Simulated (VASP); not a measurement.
Level of theory: PBEsol GGA, VASP's PBE PAW potentials (set 64) (plane waves; VASP).

VASP input:

**INCAR**
```
SYSTEM = SiC
PREC = Accurate
ENCUT = 620
EDIFF = 1E-6
NELM = 100
ALGO = Normal
LREAL = .FALSE.
LASPH = .TRUE.
ISMEAR = 0
SIGMA = 0.05
GGA = PS
LWAVE = .FALSE.
LCHARG = .FALSE.
IBRION = 2
ISIF = 3
NSW = 30
EDIFFG = -0.01
LATTICE_CONSTRAINTS = .FALSE. .FALSE. .TRUE.
```

POSCAR:
```
SiC
1.0
  4.2728000000   0.0000000000   0.0000000000
  0.0000000000   3.0829860000   0.0000000000
  0.0000000000   0.0000000000   3.0986297020
Si C
2 2
direct
  0.0002729916   0.0000000000   0.0000000000
  0.5002729916   0.5000000000   0.5000000000
  0.2497270084   0.0000000000   0.5000000000
  0.7497270084   0.5000000000   0.0000000000
```

KPOINTS:
```
kpoints
0
G
  5 7 7
```

POTCAR, in this order: Si C (PBE.64 set). Program: vasp_std.

What VASP printed:

File OSZICAR:
```
       N       E                     dE             d eps       ncg     rms          rms(c)
DAV:   1     0.375182129319E+02    0.37518E+02   -0.81640E+03  1152   0.134E+03
DAV:   2    -0.322806488975E+02   -0.69799E+02   -0.64050E+02  1688   0.198E+02
DAV:   3    -0.354486023077E+02   -0.31680E+01   -0.31526E+01  1504   0.421E+01
DAV:   4    -0.354849421238E+02   -0.36340E-01   -0.36309E-01  1448   0.516E+00
DAV:   5    -0.354855711881E+02   -0.62906E-03   -0.62891E-03  1480   0.632E-01    0.125E+01
DAV:   6    -0.319705331148E+02    0.35150E+01   -0.99389E+00  1436   0.202E+01    0.575E+00
DAV:   7    -0.318436558931E+02    0.12688E+00   -0.96354E-01  1508   0.653E+00    0.242E+00
DAV:   8    -0.318160236518E+02    0.27632E-01   -0.58942E-02  1364   0.174E+00    0.503E-01
DAV:   9    -0.318136731876E+02    0.23505E-02   -0.72529E-03  1452   0.611E-01    0.126E-01
DAV:  10    -0.318137694394E+02   -0.96252E-04   -0.47475E-04  1408   0.167E-01    0.558E-02
DAV:  11    -0.318137698569E+02   -0.41757E-06   -0.35194E-05  1476   0.525E-02    0.127E-02
DAV:  12    -0.318137702014E+02   -0.34446E-06   -0.26456E-06  1244   0.117E-02
   1 F= -.31813770E+02 E0= -.31813770E+02  d E =-.318138E+02
```

File OUTCAR:
```
------------------------ aborting loop because EDIFF is reached ----------------------------------------
  FORCE on cell =-STRESS in cart. coord.  units (eV):
  Direction    XX          YY          ZZ          XY          YZ          ZX
  --------------------------------------------------------------------------------------
  Total        1.7062584      0.6503741      0.0196971      0.0000000      0.0000000      0.0000000
  in kB       66.9732832     25.5281889      0.7731414      0.0000000      0.0000000      0.0000000
  external PRESSURE =      31.0915378 kB  Pullay stress =       0.0000000 kB
  volume of cell :       40.82
      direct lattice vectors                 reciprocal lattice vectors
     4.272800000  0.000000000  0.000000000     0.234038570  0.000000000  0.000000000
     0.000000000  3.082986000  0.000000000     0.000000000  0.324360863  0.000000000
     0.000000000  0.000000000  3.098629702     0.000000000  0.000000000  0.322723299
  FREE ENERGIE OF THE ION-ELECTRON SYSTEM (eV)
  ---------------------------------------------------
  free  energy   TOTEN  =       -31.8137702014 eV

  energy  without entropy=      -31.8137702014  energy(sigma->0) =      -31.81377020

 reached required accuracy - stopping structural energy minimisation
```
(Selected blocks of OUTCAR.)

### OUTCAR
```
 val. band max:        8.3127010921   @ k =   0.0000   0.0000   0.0000

 cond. band min:       9.2963010781   @ k =   0.0000   0.0000   0.0000


 Fermi energy:         8.5148688377

 k-point     1 :       0.0000    0.0000    0.0000
  band No.  band energies     occupation
      1      -7.3205      2.00000
      2      -2.0647      2.00000
      3       0.5281      2.00000
      4       4.7678      2.00000
      5       4.8581      2.00000
      6       8.1400      2.00000
      7       8.1891      2.00000
      8       8.3127      2.00000
      9       9.2963      0.00000
     10      12.1967      0.00000
     11      14.5500      0.00000
     12      15.5203      0.00000

 k-point     2 :       0.2000    0.0000    0.0000
  band No.  band energies     occupation
      1      -7.0482      2.00000
      2      -3.2860      2.00000
      3       1.9135      2.00000
      4       4.9908      2.00000
      5       5.0796      2.00000
      6       7.5538      2.00000
      7       7.6355      2.00000
      8       7.6945      2.00000
      9       9.8101      0.00000
     10      12.5346      0.00000
     11      14.6699      0.00000
     12      15.3380      0.00000

 k-point     3 :       0.4000    0.0000    0.0000
  band No.  band energies     occupation
      1      -6.2425      2.00000
      2      -4.9456      2.00000
      3       3.9997      2.00000
      4       5.6349      2.00000
      5       5.7184      2.00000
      6       5.9337      2.00000
      7       6.6036      2.00000
      8       6.6773      2.00000
      9      11.2580      0.00000
     10      13.1176      0.00000
     11      13.5932      0.00000
     12      15.2483      0.00000

 k-point     4 :       0.0000    0.1429    0.0000
  band No.  band energies     occupation
      1      -7.0533      2.00000
      2      -2.0148      2.00000
      3       0.7279      2.00000
      4       3.5981      2.00000
      5       4.9708      2.00000
      6       7.0712      2.00000
...
```

The compound is SiC in the zinc blende structure. This cell is a (110) film, modelled as bulk without vacuum, held at an in-plane strain of -2 % (first axis) and +0 % (second axis). In this four-atom cell an X point of the primitive zinc blende zone folds onto Γ, so both band edges standing at k = 0 doesn't make the gap direct: SiC's conduction band minimum is at X.
